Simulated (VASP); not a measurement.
# AlIr (Pm-3m) in VASP: single point with PBEsol

Aim: the single point of AlIr with PBEsol.

Everything below comes from runs of VASP 6.6.1. Logs are shortened: lines on timing, memory, paths and dates and some standing lists are left out, and cuts for length are marked.

## 1. The cell of the first run

Symmetry: Pm-3m, No. 221, cubic system. Conventional cell: a = 2.970 Å, b = 2.970 Å, c = 2.970 Å, α = 90.00°, β = 90.00°, γ = 90.00°. Within 3.4 Å of Ir (site symmetry m-3m) lie 8 Al at 2.57 Å and 6 Ir at 2.97 Å. Within 3.4 Å of Al (site symmetry m-3m) lie 8 Ir at 2.57 Å and 6 Al at 2.97 Å.

## 2. Single point, PBEsol

File INCAR:

```
PREC = Accurate
ENCUT = 500
EDIFF = 1E-6
ISMEAR = 0
SIGMA = 0.1
LREAL = False
LASPH = True
NELM = 120
ALGO = Normal
ISIF = 2
LWAVE = False
LCHARG = False
GGA = PS
NBANDS = 13
GGA_COMPAT = False
```

File KPOINTS:

```
regular mesh
0
Gamma
  14 14 14
```

File POSCAR:

```
AlIr
1.0
    2.9700000000      0.0000000000      0.0000000000
    0.0000000000      2.9700000000      0.0000000000
    0.0000000000      0.0000000000      2.9700000000
Ir Al
1 1
Direct
    0.0000000000      0.0000000000      0.0000000000
    0.5000000000      0.5000000000      0.5000000000
```

Potentials or basis: VASP PAW PBE potentials, release 64 (Ir, Al).

Started as:

```
cat potpaw_PBE.64/Ir/POTCAR potpaw_PBE.64/Al/POTCAR > POTCAR
mpirun -np 1 vasp_std > vasp.out
```

OUTCAR:

```text
PREC = Accurate
   ENCUT = 500
   EDIFF = 1E-6
   ISMEAR = 0
   LREAL = False
   LASPH = True
   NELM = 120
   ISIF = 2
   GGA = PS

 ion  position               nearest neighbor table
   1  0.000  0.000  0.000-   2 2.57   2 2.57   2 2.57   2 2.57   2 2.57   2 2.57   2 2.57   2 2.57

   2  0.500  0.500  0.500-   1 2.57   1 2.57   1 2.57   1 2.57   1 2.57   1 2.57   1 2.57   1 2.57

  LATTYP: Found a simple cubic cell.
 ALAT       =     2.9700000000

  Lattice vectors:

 A1 = (   2.9700000000,   0.0000000000,   0.0000000000)
 A2 = (   0.0000000000,   2.9700000000,   0.0000000000)
 A3 = (   0.0000000000,   0.0000000000,   2.9700000000)

Analysis of symmetry for initial positions (statically):
=====================================================================
 Subroutine PRICEL returns:
 Original cell was already a primitive cell.

 Routine SETGRP: Setting up the symmetry group for a
 simple cubic supercell.

 Subroutine GETGRP returns: Found 48 space group operations
 (whereof 48 operations were pure point group operations)
 out of a pool of 48 trial point group operations.

The static configuration has the point symmetry O_h .

Analysis of symmetry for dynamics (positions and initial velocities):
=====================================================================
 Subroutine PRICEL returns:
 Original cell was already a primitive cell.

 Routine SETGRP: Setting up the symmetry group for a
 simple cubic supercell.

 Subroutine GETGRP returns: Found 48 space group operations
 (whereof 48 operations were pure point group operations)
 out of a pool of 48 trial point group operations.

The dynamic configuration has the point symmetry O_h .

 Subroutine INISYM returns: Found 48 space group operations
 (whereof 48 operations are pure point group operations),
 and found     1 'primitive' translations

----------------------------------------------------------------------------------------

                                     Primitive cell

  volume of cell :      26.1981

  direct lattice vectors                    reciprocal lattice vectors
     2.970000000  0.000000000  0.000000000     0.336700337  0.000000000  0.000000000
     0.000000000  2.970000000  0.000000000     0.000000000  0.336700337  0.000000000
     0.000000000  0.000000000  2.970000000     0.000000000  0.000000000  0.336700337

  length of vectors
     2.970000000  2.970000000  2.970000000     0.336700337  0.336700337  0.336700337

  position of ions in fractional coordinates (direct lattice)
     0.000000000  0.000000000  0.000000000
     0.500000000  0.500000000  0.500000000

  ion indices of the primitive-cell ions
   primitive index   ion index
                 1           1
                 2           2

----------------------------------------------------------------------------------------

 KPOINTS: regular mesh

Automatic generation of k-mesh.
 Grid dimensions read from file:
 generate k-points for:   14   14   14

 Generating k-lattice:

  Cartesian coordinates                     Fractional coordinates (reciprocal lattice)
     0.024050024  0.000000000  0.000000000     0.071428571  0.000000000  0.000000000
     0.000000000  0.024050024  0.000000000     0.000000000  0.071428571  0.000000000
     0.000000000  0.000000000  0.024050024     0.000000000  0.000000000  0.071428571

  Length of vectors
     0.024050024  0.024050024  0.024050024

  Shift w.r.t. Gamma in fractional coordinates (k-lattice)
     0.000000000  0.000000000  0.000000000

 Subroutine IBZKPT returns following result:
 ===========================================

 Found    120 irreducible k-points:

 Following reciprocal coordinates:
            Coordinates               Weight
  0.000000  0.000000  0.000000      1.000000
  0.071429  0.000000  0.000000      6.000000
  0.142857  0.000000  0.000000      6.000000
  0.214286  0.000000  0.000000      6.000000
  0.285714  0.000000  0.000000      6.000000
  0.357143  0.000000  0.000000      6.000000
[... 16 lines left out ...]
  0.285714  0.214286  0.000000     24.000000
  0.357143  0.214286  0.000000     24.000000
 [... further k-points ...]
   k-points           NKPTS =    120   k-points in BZ     NKDIM =    120   number of bands    NBANDS=     13
   number of dos      NEDOS =    301   number of ions     NIONS =      2
   total plane-waves  NPLWV =  13824
   dimension x,y,z NGX =    24 NGY =   24 NGZ =   24
   dimension x,y,z NGXF=    48 NGYF=   48 NGZF=   48
   ions per type =               1   1
   NGX,Y,Z   is equivalent  to a cutoff of  13.43, 13.43, 13.43 a.u.
   NGXF,Y,Z  is equivalent  to a cutoff of  26.87, 26.87, 26.87 a.u.
 SYSTEM =  unknown system
   PREC   = accura    normal or accurate (medium, high low for compatibility)
   ISTART =      0    job   : 0-new  1-cont  2-samecut
   ICHARG =      2    charge: 1-file 2-atom 10-const
   ISPIN  =      1    spin polarized calculation?
   LNONCOLLINEAR =      F non collinear calculations
   LSORBIT =      F    spin-orbit coupling
   LASPH  =      T    aspherical Exc in radial PAW
   ENCUT  =  500.0 eV  36.75 Ry    6.06 a.u.   5.41  5.41  5.41*2*pi/ulx,y,z
   NELM   =    120;   NELMIN=  2; NELMDL= -5     # of ELM steps
   EDIFF  = 0.1E-05   stopping-criterion for ELM
   LREAL  =      F    real-space projection
   EDIFFG = 0.1E-04   stopping-criterion for IOM
   NSW    =      0    number of steps for IOM
   IBRION =     -1    ionic relax: 0-MD 1-quasi-New 2-CG
   NFREE  =      0    steps in history (QN), initial steepest desc. (CG)
   ISIF   =      2    stress and relaxation
   ISYM   =      2    0-nonsym 1-usesym 2-fastsym
   POTIM  = 0.5000    time-step for ionic-motion
   TEBEG  =    0.0;   TEEND  =   0.0 temperature during run
   PSTRESS=    0.0 pullay stress
   NELECT =      12.0000    total number of electrons
   NUPDOWN=      -1.0000    fix difference up-down
   EMIN   =  10.00;   EMAX   =-10.00  energy-range for DOS
   EFERMI =   0.00;   METHOD = LEGACY
   ISMEAR =     0;   SIGMA  =   0.10  broadening in eV -4-tet -1-fermi 0-gaus
   EFERMI_NEDOS =   21; number of points for ismear=-14 and -15
   IALGO  =     38    algorithm
   IMIX   =      4    mixing-type and parameters
     AMIX     =   0.40;   BMIX     =  1.00
     AMIX_MAG =   1.60;   BMIX_MAG =  1.00
  volume/ion in A,a.u.               =      13.10        88.40
  Fermi-wavevector in a.u.,A,eV,Ry     =   1.261960  2.384758 21.667851  1.592542
  Thomas-Fermi vector in A             =   2.395392
   LORBIT       =      0    0 simple, 1 ext, 2 COOP (PROOUT), +10 PAW based schemes
   GGA     = PS    functional components
   LHFCALC =     F    Hartree Fock is set to
   AEXX    =    0.0000 exact exchange contribution
   IVDW    =     0    specifies the selected vdW correction
   LEPSILON=     F    determine dielectric tensor
   LRPA    =     F    only Hartree local field effects (RPA)
 non-spin polarized calculation
 Gauss-broadening in eV      SIGMA  =   0.10
  energy-cutoff  :      500.00
  volume of cell :       26.20
 maximum number of plane-waves:       691
 NGX is ok and might be reduce to    24
   NGX = 11   NGY = 11   NGZ = 11

 number of electron      12.0000000 magnetization

 Free energy of the ion-electron system (eV)
  ---------------------------------------------------
  ext. energy  EPLUGINS =         0.00000000
  ---------------------------------------------------
  free energy    TOTEN  =       -15.79007541 eV

  energy without entropy =      -15.78810599  energy(sigma->0) =      -15.78909070

 E-fermi :  11.1911     XC(G=0): -12.8550

 val. band max:       11.1659155993   @ k =   0.5000   0.4286   0.1429
 cond. band min:      11.2105807657   @ k =   0.5000   0.3571   0.0000
 fundamental gap:      0.0446651664
 Fermi energy:        11.1911170902

 k-point     1 :       0.0000    0.0000    0.0000
  band No.  band energies     occupation
      1      -1.4088      2.00000
      2       5.0603      2.00000
      3       5.0603      2.00000
      4       9.2908      2.00000
      5       9.2908      2.00000
      6       9.2908      2.00000
      7      15.4486      0.00000
      8      15.4486      0.00000
      9      15.4486      0.00000
     10      21.1024      0.00000
     11      21.1024      0.00000
     12      23.0402      0.00000
     13      29.6316      0.00000

 k-point     2 :       0.0714    0.0000    0.0000
  band No.  band energies     occupation
      1      -1.3034      2.00000
      2       5.0957      2.00000
      3       5.1050      2.00000
      4       9.1493      2.00000
      5       9.1493      2.00000
      6       9.3049      2.00000
      7      14.9300      0.00000
      8      15.6655      0.00000
      9      15.6655      0.00000
     10      20.8216      0.00000
     11      21.4238      0.00000
     12      23.4542      0.00000
     13      29.3389      0.00000

 k-point     3 :       0.1429    0.0000    0.0000
  band No.  band energies     occupation
      1      -0.9926      2.00000
      2       5.1970      2.00000
      3       5.2111      2.00000
      4       8.7914      2.00000
      5       8.7914      2.00000
      6       9.3446      2.00000
      7      13.8265      0.00000
      8      16.2491      0.00000
      9      16.2491      0.00000
     10      20.1120      0.00000
     11      21.8515      0.00000
     12      24.7861      0.00000
     13      28.4364      0.00000
[... 305 lines left out ...]
 k-point    23 :       0.2857    0.2143    0.0000
  band No.  band energies     occupation
      1       0.9951      2.00000
      2       5.1924      2.00000
      3       6.0452      2.00000
      4       7.1912      2.00000
      5       8.0545      2.00000
      6       8.6252      2.00000
      7      12.6669      0.00000
      8      14.8846      0.00000
      9      18.9709      0.00000
     10      19.5400      0.00000
     11      23.6007      0.00000
     12      24.9814      0.00000
     13      25.2227      0.00000

 k-point    24 :       0.3571    0.2143    0.0000
  band No.  band energies     occupation
      1       1.7193      2.00000
      2       4.7215      2.00000
      3       6.2170      2.00000
      4       7.2620      2.00000
      5       7.7367      2.00000
      6       8.6866      2.00000
      7      11.9314      0.00000
      8      15.5668      0.00000
      9      18.4164      0.00000
     10      20.4511      0.00000
     11      22.3704      0.00000
     12      24.0284      0.00000
     13      25.9042      0.00000

 [... further k-points ...]
[... 5 lines left out ...]
  --------------------------------------------------------------------------------------
  -------------------------------------------------------------------------------------
  Total        0.8969585      0.8969585      0.8969585     -0.0000000     -0.0000000      0.0000000
  in kB       54.8546691     54.8546691     54.8546691     -0.0000000     -0.0000000      0.0000000
  external PRESSURE =      54.8546691 kB  Pullay stress =       0.0000000 kB

 VOLUME and BASIS-vectors are now :
 -----------------------------------------------------------------------------
  energy-cutoff  :      500.00
  volume of cell :       26.20
      direct lattice vectors                 reciprocal lattice vectors
     2.970000000  0.000000000  0.000000000     0.336700337  0.000000000  0.000000000
     0.000000000  2.970000000  0.000000000     0.000000000  0.336700337  0.000000000
     0.000000000  0.000000000  2.970000000     0.000000000  0.000000000  0.336700337

 POSITION                                       TOTAL-FORCE (eV/Angst)
 -----------------------------------------------------------------------------------
      0.00000      0.00000      0.00000         0.000000      0.000000      0.000000
      1.48500      1.48500      1.48500         0.000000      0.000000      0.000000
 -----------------------------------------------------------------------------------
    total drift:                                0.000000      0.000000      0.000000

  FREE ENERGIE OF THE ION-ELECTRON SYSTEM (eV)
  ---------------------------------------------------
  free  energy   TOTEN  =       -15.7900754147 eV

  energy  without entropy=      -15.7881059868  energy(sigma->0) =      -15.78909070
```

Run time: 39 s. Hardware: 1 thread of Intel Xeon 8481C, shared host; peak memory 0.17 GiB.

Results:

* Free energy: -15.7901 eV
* Pressure: 5.5 GPa
* Band gap on the k mesh: zero (bands 6 and 7 overlap by 1.60 eV)

Levels at points of the mesh, in eV from the Fermi level:
```csv
k point,band 2,band 3,band 4,band 5,band 6,band 7,band 8,band 9,band 10,band 11
"(0.00, 0.00, 0.00)",-6.13,-6.13,-1.90,-1.90,-1.90,4.26,4.26,4.26,9.91,9.91
"(0.50, 0.00, 0.00)",-7.49,-5.31,-3.90,-3.90,-1.60,0.22,5.81,9.14,9.14,11.67
"(0.50, 0.50, 0.00)",-6.00,-3.45,-3.45,-3.41,-3.41,-0.30,2.24,5.31,9.16,12.78
"(0.50, 0.50, 0.50)",-7.04,-7.04,-0.19,-0.19,1.10,1.91,1.91,1.91,6.65,7.79
```

Caveat: the cell stands under pressure; the PAW data sets were made with another functional, which shifts forces and pressure a little; spin-orbit coupling is left out, which moves the levels of the heavy elements.

The gap in the log of VASP goes by the Fermi energy; the results here count the filled bands.